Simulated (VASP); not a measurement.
Consider the following.

```
CaBr2
1.0
    6.65497     0.00000     0.00000
    0.00000     6.90553     0.00000
    0.00000     0.00000     4.36577
Ca Br
2 4
Direct
  0.00000   0.00000   0.00000
  0.50000   0.50000   0.50000
  0.27545   0.32747   0.00000
  0.72455   0.67253   0.00000
  0.77545   0.17253   0.50000
  0.22455   0.82747   0.50000
```

Calculation: PBEsol GGA, VASP's PBE PAW potentials (set 64) (plane waves; VASP). Run with 300 eV cut-off, 2×2×3 Γ-centred mesh, Gaussian smearing of 0.010 eV, potentials Ca_sv Br.

At this cut-off the stress carries a Pulay error, which pulls relaxed volumes low.

Which forces act on the atoms, in eV/Å?

| atom | Fx | Fy | Fz |
|---|---|---|---|
| Ca1 | 0.000 | 0.000 | 0.000 |
| Ca2 | 0.000 | 0.000 | 0.000 |
| Br3 | 0.038 | 0.033 | 0.000 |
| Br4 | -0.038 | -0.033 | 0.000 |
| Br5 | 0.038 | -0.033 | 0.000 |
| Br6 | -0.038 | 0.033 | 0.000 |

Give the stress tensor in GPa (positive for a compressed cell).

```
-0.88   0.00   0.00
 0.00  -0.83   0.00
 0.00   0.00  -0.96
```
The pressure is its mean diagonal, -0.89 GPa.

The structure comes from a computed database's CaBr2 entry (Pnnm); how it stands against other phases isn't given here. The cell was not relaxed at this level. The k-mesh is coarse (spacing up to 0.48 per Å, 2π included), so the numbers may not be converged in it.
